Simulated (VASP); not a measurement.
Output of a VASP run:

OSZICAR:
```
...
DAV:   1    -0.487792210892E+02    0.41247E-03   -0.87121E-01   686   0.246E+00    0.371E-01
DAV:   2    -0.487806489829E+02   -0.14279E-02   -0.25264E-02   783   0.466E-01    0.237E-01
DAV:   3    -0.487807316015E+02   -0.82619E-04   -0.20731E-03  1040   0.919E-02    0.119E-01
DAV:   4    -0.487807046430E+02    0.26958E-04   -0.92327E-05   808   0.300E-02    0.619E-02
DAV:   5    -0.487806871387E+02    0.17504E-04   -0.41614E-05   656   0.211E-02    0.136E-02
DAV:   6    -0.487806907600E+02   -0.36213E-05   -0.18760E-05   607   0.108E-02
   4 F= -.48780691E+02 E0= -.48780691E+02  d E =-.408246E-01
       N       E                     dE             d eps       ncg     rms          rms(c)
DAV:   1    -0.487839411598E+02   -0.32540E-02   -0.10711E+00   686   0.344E+00    0.422E-01
DAV:   2    -0.487859779966E+02   -0.20368E-02   -0.33751E-02   775   0.646E-01    0.217E-01
DAV:   3    -0.487861534029E+02   -0.17541E-03   -0.29570E-03   976   0.124E-01    0.115E-01
DAV:   4    -0.487861318367E+02    0.21566E-04   -0.10879E-04   936   0.374E-02    0.640E-02
DAV:   5    -0.487861245404E+02    0.72962E-05   -0.56910E-05   720   0.350E-02
   5 F= -.48786125E+02 E0= -.48786125E+02  d E =-.543378E-02
       N       E                     dE             d eps       ncg     rms          rms(c)
DAV:   1    -0.487836104815E+02    0.25214E-02   -0.27473E+00   684   0.559E+00    0.682E-01
DAV:   2    -0.487888543653E+02   -0.52439E-02   -0.86706E-02   784   0.104E+00    0.343E-01
DAV:   3    -0.487893023252E+02   -0.44796E-03   -0.75744E-03   992   0.208E-01    0.183E-01
DAV:   4    -0.487892615874E+02    0.40738E-04   -0.29443E-04  1000   0.682E-02    0.102E-01
DAV:   5    -0.487892434164E+02    0.18171E-04   -0.14519E-04   864   0.615E-02    0.277E-02
DAV:   6    -0.487892687276E+02   -0.25311E-04   -0.99296E-05   727   0.247E-02    0.240E-02
DAV:   7    -0.487892794258E+02   -0.10698E-04   -0.52861E-06   504   0.753E-03    0.171E-02
DAV:   8    -0.487893034552E+02   -0.24029E-04   -0.41395E-06   495   0.599E-03    0.905E-03
DAV:   9    -0.487893266326E+02   -0.23177E-04   -0.36040E-06   520   0.447E-03    0.385E-03
DAV:  10    -0.487893498749E+02   -0.23242E-04   -0.28706E-06   487   0.346E-03    0.128E-03
DAV:  11    -0.487893659329E+02   -0.16058E-04   -0.24618E-06   511   0.264E-03    0.122E-03
DAV:  12    -0.487893748856E+02   -0.89527E-05   -0.10762E-06   501   0.194E-03
   6 F= -.48789375E+02 E0= -.48789375E+02  d E =-.868413E-02
       N       E                     dE             d eps       ncg     rms          rms(c)
DAV:   1    -0.487898812062E+02   -0.51527E-03   -0.21516E-01   684   0.156E+00    0.181E-01
DAV:   2    -0.487903559152E+02   -0.47471E-03   -0.71132E-03   755   0.294E-01    0.859E-02
DAV:   3    -0.487903959921E+02   -0.40077E-04   -0.52932E-04   944   0.501E-02    0.485E-02
DAV:   4    -0.487903955072E+02    0.48491E-06   -0.17779E-05   656   0.171E-02
   7 F= -.48790396E+02 E0= -.48790396E+02  d E =-.102062E-02
       N       E                     dE             d eps       ncg     rms          rms(c)
DAV:   1    -0.487892091993E+02    0.11868E-02   -0.81415E-01   684   0.303E+00    0.353E-01
DAV:   2    -0.487910090605E+02   -0.17999E-02   -0.27037E-02   765   0.569E-01    0.167E-01
DAV:   3    -0.487911669634E+02   -0.15790E-03   -0.20650E-03   960   0.993E-02    0.943E-02
DAV:   4    -0.487911644196E+02    0.25438E-05   -0.71807E-05   720   0.336E-02
   8 F= -.48791164E+02 E0= -.48791164E+02  d E =-.178953E-02
```

File OUTCAR:
```
------------------------ aborting loop because EDIFF is reached ----------------------------------------
  FORCE on cell =-STRESS in cart. coord.  units (eV):
  Direction    XX          YY          ZZ          XY          YZ          ZX
  --------------------------------------------------------------------------------------
  Total       -1.7004824     -1.7004824     -0.2860993      0.0000000     -0.0000000     -0.0000000
  in kB       -3.4124208     -3.4124208     -0.5741260      0.0000000     -0.0000000     -0.0000000
  external PRESSURE =      -2.4663225 kB  Pullay stress =       0.0000000 kB
  volume of cell :      798.40
      direct lattice vectors                 reciprocal lattice vectors
     4.754664258  0.000000000  0.000000000     0.210319792  0.000000000  0.000000000
     0.000000000  4.754664258  0.000000000     0.000000000  0.210319792  0.000000000
     0.000000000  0.000000000 35.316726671     0.000000000  0.000000000  0.028315195
 POSITION                                       TOTAL-FORCE (eV/Angst)
 -----------------------------------------------------------------------------------
      0.00000      2.37733      9.35663         0.000000     -0.000000      0.002062
      2.37733      0.00000     12.57175         0.000000     -0.000000      0.004178
      0.00000      2.37733     15.98947         0.000000      0.000000      0.008978
      2.37733      0.00000     19.32725        -0.000000     -0.000000     -0.008978
      0.00000      2.37733     22.74498         0.000000     -0.000000     -0.004178
      2.37733      0.00000     25.96009         0.000000      0.000000     -0.002062
      0.00000      2.37733     12.63535         0.000000      0.000000     -0.003414
      2.37733      4.75466      9.18380         0.000000      0.000000      0.004706
      0.00000      2.37733     19.35708         0.000000     -0.000000     -0.006267
      2.37733      0.00000     15.95964         0.000000      0.000000      0.006267
      0.00000      2.37733     26.13293         0.000000      0.000000     -0.004706
      2.37733      4.75466     22.68138         0.000000     -0.000000      0.003414
 -----------------------------------------------------------------------------------
    total drift:                                0.000000      0.000000      0.000000
  FREE ENERGIE OF THE ION-ELECTRON SYSTEM (eV)
  ---------------------------------------------------
  free  energy   TOTEN  =       -48.7911644196 eV

  energy  without entropy=      -48.7911644196  energy(sigma->0) =      -48.79116442

 reached required accuracy - stopping structural energy minimisation
```
(Selected blocks of OUTCAR.)

### POSCAR
```
SrTe(100) slab
1
    4.7546642576     0.0000000000     0.0000000000
    0.0000000000     4.7546642576    -0.0000000000
   -0.0000000000    -0.0000000000    35.3167266714
Sr Te
6 6
Direct
  0.0000000000   0.5000000000   0.2620070000
  0.5000000000   0.0000000000   0.3572040000
  0.0000000000   0.5000000000   0.4524010000
  0.5000000000   0.0000000000   0.5475990000
  0.0000000000   0.5000000000   0.6427960000
  0.5000000000   0.0000000000   0.7379930000
  0.0000000000   0.5000000000   0.3572040000
  0.5000000000   0.0000000000   0.2620070000
  0.0000000000   0.5000000000   0.5475990000
  0.5000000000   0.0000000000   0.4524010000
  0.0000000000   0.5000000000   0.7379930000
  0.5000000000   0.0000000000   0.6427960000
```

Task: Write an INCAR and KPOINTS that could have produced this output.

Result: This is not unique; one that fits is the input of the run itself, PBE GGA, plane waves, VASP's PBE PAW potentials (set 64).

**INCAR**
```
ALGO = Normal   # blocked Davidson
EDIFFG = -0.03
PREC = Normal
LMAXMIX = 4   # l cut-off of mixed one-centre charges
ISMEAR = 0   # Gaussian
LWAVE = .True.
IDIPOL = 3
LASPH = .True.   # aspherical one-centre terms
NELMIN = 4
SYSTEM = SrTe(100) slab
ISIF = 2
NELM = 100   # most electronic steps
NSW = 50   # most ionic steps
LREAL = .False.   # projection in real space or not
LCHARG = .False.
ENCUT = 400   # plane-wave cut-off (eV)
LDIPOL = .True.
DIPOL = 0.5 0.5 0.5
SIGMA = 0.05   # width (eV)
EDIFF = 1E-5
IBRION = 2   # conjugate gradients
GGA = PE
```

**KPOINTS**
```
Automatic mesh
0
Gamma
4 4 1
0 0 0
```

POTCAR, in this order: Sr_sv Te (PBE.64 set). Program: vasp_std.

The cell is a thin slab with vacuum, built from SrTe (rock salt): (100) face.
